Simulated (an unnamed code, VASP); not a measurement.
**SiTe2: VASP beside the unnamed code**

One calculation is typed for both programs; each brings its own data sets. How far apart do they land? The cell is taken from a series of runs on this material, whose earlier steps may have relaxed, scaled, displaced or heated it; both programs get it as it stands.

Calculated with the unnamed code; plane waves, with VASP 6.6.1 beside it; PBE.

## 1. The starting structure

The cell holds 3 atoms: 1 Si and 2 Te. Cell: a = 3.578 Å, b = 3.578 Å, c = 31.000 Å, α = 90.0°, β = 90.0°, γ = 120.0°. Vacuum lies along c.

## 2. The unnamed code: zone-centre phonons, PBE

The unnamed code runs on its PAW soft_1 files.

Second derivatives magnify differences that forces hide, and they need a tight electronic threshold.

The input, input.yaml:

```yaml
crystal:
  lattice:
    - [3.57804124, 0.0, 0.0]
    - [-1.78902062, 3.0986746096, 0.0]
    - [0.0, 0.0, 31.0]
  atoms:
    - { symbol: Si, position: [0.3333333333, 0.6666666667, 0.3225806452] }
    - { symbol: Te, position: [0.6666666667, 0.3333333333, 0.3839858092] }
    - { symbol: Te, position: [0.6666666667, 0.3333333333, 0.2611754812] }
  periodic: [true, true, false]
kpoints:
  mp_grid: { grid: [15, 15, 1] }
hamiltonian:
  xc: pbe
  pseudopotentials: { kind: paw, paw: { folder: soft_1 } }
scf:
  occupations: { method: methfessel_paxton, width: 0.2 }
output:
  eigenvalues: true
phonons:
  method: dfpt
```

Started as:

```
dft run input.yaml --threads 4 --pin off --max-ram 16384MiB --backend cpu --events-out ev --progress --plain --runs-dir out
```

Numbers of over 12 decimals in the logs are rounded to 6 here.

Log:

```text
Warning: crystal.symmetry: narrowed to the stabiliser of the run's FFT grids — unitary ops 12 → 6. A phonons.method: dfpt run fills in the rows of the dynamical matrix that it does not solve by its symmetry operations, which is exact only for operations that map its FFT grids onto themselves: filled in by any other, the frequencies could depend on the order in which like atoms are typed, or, by more than the grids' own error, on where the crystal sits among the grids' points. Excluded: 6 operations. The run can therefore solve more perturbations, solve them on more k-points, or both, and cost more. [rest of the remark cut]
Engine: dft, aarch64-unknown-linux-gnu
Pseudopotentials: kind: paw
Pseudopotential: Si, paw, valence charge 4, recommended cutoff 420 eV (normal), soft_1/Si.paw
Pseudopotential: Te, paw, valence charge 16, recommended cutoff 420 eV (normal), soft_1/Te.paw
Functional definition: PBE
  parameter kappa = 0.804
  parameter beta = 0.066725
  exchange = pbe_x(kappa = kappa, mu = beta*pi^2/3)
  correlation = pbe_c(beta = beta)
Crystal: 3 atoms, lattice volume = 343.703 Å³
Basis set: ecut = 420 eV, 6601 PW (Γ), exchange–correlation on 48×48×432 points (8 copies of the dense FFT grid, shifted against one another)
Bands: 22, of which v1, the nominal top of the filled ones, is band 18 counted from 1 (17 counted from 0)
Symmetry: 12 space group operations
k-points: 64 of 225 (irreducible under 2 space group operations, time reversal used)
Non-local potential: Si, projectors of the file, l = 0: 2, l = 1: 2, l = 2: 1
Non-local potential: Te, projectors of the file, l = 0: 2, l = 1: 2, l = 2: 2, l = 3: 1
PAW form: soft (Blöchl's): semilocal exchange-correlation on the pseudo side does not see the compensation charge
PAW one-centre angular grid: Si, 110 points (default); XC on 64 Gauss nodes
PAW one-centre angular grid: Te, 590 points (default); XC on 64 Gauss nodes
Initial density: superposition of atomic densities (neutral atoms: chi_scale 0, normalization atom)
Initial wavefunctions: pseudopotential atomic-orbital guess
Functional: x = pbe(κ = 0.804, μ = 0.219515), c = pbe(β = 0.066725)
iter 1 solved again at ethr=1.65e-3 eV; its pass at ethr=3.10e-3 eV (dr2=5.94e-1 eV) is discarded
SCF iter   1: F=—  HF=-14595.132234 eV  |F-HF|=—  |Δ(HF+E_count)|=         —  Δρ=8.46e-3  dr2=6.19e-1  ethr=1.65e-3  ⟨swp⟩=1.5  Hψ=13026  notcnv=0
preconditioner: auto → LDOS  [metal: Δε(μ)=0.114 eV  Ē_g=7.964 eV  σ=0.200 eV  W_gap=0.46  n_scr=18 (ndim 8)  ℏωp=8.0 eV  f_vac=0.731  D(μ)=1.48/eV (n_scr^D=8)  β→1.0]
SCF iter   2: F=—  HF=-14595.076485 eV  |F-HF|=—  |Δ(HF+E_count)|=   5.57e-2  S|Δr|=    0.00e0  Δρ=3.71e-3  dr2=2.76e-1  ethr=1.65e-3  ⟨swp⟩=4.4  Hψ=3450  notcnv=0  defer=3
SCF iter   3: F=—  HF=-14595.036454 eV  |F-HF|=—  |Δ(HF+E_count)|=   4.00e-2  S|Δr|=    0.00e0  Δρ=1.30e-3  dr2=1.48e-2  ethr=7.68e-4  ⟨swp⟩=3.6  Hψ=3372  notcnv=0  defer=7
SCF iter   4: F=—  HF=-14595.033955 eV  |F-HF|=—  |Δ(HF+E_count)|=   2.50e-3  S|Δr|=    0.00e0  Δρ=1.90e-4  dr2=1.12e-4  ethr=4.11e-5  ⟨swp⟩=3.8  Hψ=3028  notcnv=0  defer=7
SCF iter   5: F=—  HF=-14595.034052 eV  |F-HF|=—  |Δ(HF+E_count)|=   9.62e-5  S|Δr|=    0.00e0  Δρ=4.11e-5  dr2=3.77e-6  ethr=3.10e-7  ⟨swp⟩=4.0  Hψ=3416  notcnv=0  defer=7
SCF iter   6: F=—  HF=-14595.034107 eV  |F-HF|=—  |Δ(HF+E_count)|=   5.53e-5  S|Δr|=    0.00e0  Δρ=6.73e-6  dr2=1.65e-7  ethr=1.05e-8  ⟨swp⟩=3.9  Hψ=3507  notcnv=0  defer=7
SCF iter   7: F=—  HF=-14595.034107 eV  |F-HF|=—  |Δ(HF+E_count)|=   2.30e-7  S|Δr|=    0.00e0  Δρ=1.37e-6  dr2=3.78e-9  ethr=4.58e-10  ⟨swp⟩=3.0  Hψ=2921  notcnv=0  defer=7
SCF iter   8: F=—  HF=-14595.034107 eV  |F-HF|=—  |Δ(HF+E_count)|=   2.98e-8  S|Δr|=    0.00e0  Δρ=3.05e-7  dr2=2.52e-10  ethr=1.05e-11  ⟨swp⟩=3.5  Hψ=3336  notcnv=0  defer=7
SCF iter   9: F=-14595.034107 eV  HF=-14595.034107 eV  |F-HF|=8.75e-10  |Δ(HF+E_count)|=   2.31e-9  S|Δr|=    0.00e0  Δρ=5.43e-8  dr2=5.68e-12  ethr=1.00e-12  ⟨swp⟩=15.6  Hψ=13961  notcnv=0
SCF 1 converged in 9 iterations: F = -14595.034107 eV  dr2 = 5.68e-12
  greatest PAW one-centre occupation: 0.998 electrons in one spin orbital (limit 2), on the Te atom at site 1 (counted from 0), in its partial waves of l = 2
DFPT response loops at Γ: preconditioner auto → none (partly filled bands, converged f_vac=0.735); β = 0.50; Broyden in place of MSR1
SCF converged after 9 iterations
Stability not checked: this state was not tested for a lower state beside it, because cold or Methfessel-Paxton smearing, or corrected tetrahedra, fill the levels in a way that the test cannot read (fill_not_monotonic; see scf.lower_state_search)
Free energy (F): -14595.034107 eV
Harris-Foulkes:  -14595.034107 eV  (|F-HF|=8.75e-10)
Internal energy: -14595.031854 eV  (E = F + TS)
E sigma→0 (E₀):  -14595.033544 eV
Entropy (-TS):   -0.002253 eV (-0.751 meV/atom)
Fermi energy:    -4.843228 eV
--- Per-component energies (eV) ---
  E_band       = -991.396356
  E_kinetic    = 382.793408
  E_local      = -62540.307773  (includes V_loc(G=0)·N_el)
  E_nonlocal   = 152.408918
  E_hartree    = 31026.675301
  E_xc         = -300.918352
  E_vxc        = -250.813672  (∫ρ·V_xc dr)
  E_paw        = -9850.964894  (= ΣΔE_a)
  E_vpaw       = -788.828130  (= ΣTr[D̂ρ^β])
  E_aug_tail   = 0.000218  (compensation charges beyond the density's cutoff)
  E_ewald      = 26535.281320
  E_smearing   = -0.002253  (= −TS)
  E_closure    = 0.000000  (closes the sum)
  Σ components = -14595.034107   (vs F -14595.034107, Δ=0.00e0)
--- Band table (eV; the first three rows and the last of 64) ---
  k-point 0: bands = [... 14 lower, -4.3059, -4.3059, -3.6383, -3.1487, -3.1487, -1.2932, -1.2932, -0.8375]
  k-point 1: bands = [... 14 lower, -5.0615, -4.4728, -3.6734, -3.3104, -3.2606, -1.4931 (-1.4931°), -1.1419, -0.6999]
  k-point 2: bands = [... 14 lower, -6.2684, -4.8625, -4.7742, -3.5490, -3.1710, -1.9085, -0.8392, -0.4659]
  k-point 63: bands = [... 14 lower, -8.8096, -8.2861, -6.6653, -5.8084, -4.7582, -2.6559, -0.7890, -0.6155]
  ° read free of the cell's end (the report's vacuum.weakly_bound_levels)
--- Phonons (Γ-DFPT): 6 representative perturbations + reference, on 64 of 225 k-points (Σ response iterations 22) ---
  ASR residual: 3.574e-5 → 0.000e0 eV/Å²; symmetrization residual: 8.362e-6 eV/Å²
  The last average, over the group as it would stand without the narrowing to the FFT grids, took up to 4.150e-6 eV/Å² of the zone centre's force constants
  ASR residual per site (eV/Å²): 2.38e-5 3.57e-5 2.43e-5
  Γ frequencies (cm⁻¹): 0.00 0.00 0.00 51.91 51.91 110.27 147.20 147.20 154.03
  non-analytic LO–TO correction: not included (Born effective charges unavailable; polar crystals: no LO–TO splitting at Γ)
```

Wall time 70 s (4 threads of Arm Neoverse V2, shared host); peak memory 1.8 GiB.

In the SCF lines HF is the Harris–Foulkes energy and dr2 the Hartree energy of the density residual, in eV; the loop may stop once dr2 is under the threshold and the program's other checks hold. Hψ counts applications of the Hamiltonian.

(Continued in part 2 of 2.)

[Lines on the potential files, build, host, timing and source positions are cut from VASP's logs without a mark.]

[Logs are printed without paths, hosts, clocks, repeated set-up lines and the standing remarks that a program may print on its own settings, such as how far it seeks lower states.]

[Hosts, paths, dates, database ids (printed as entryN), source tags and the programs' standing remarks are cut or masked in the printed files.]

[VASP runs that did not converge can be left out without a line of their own.]
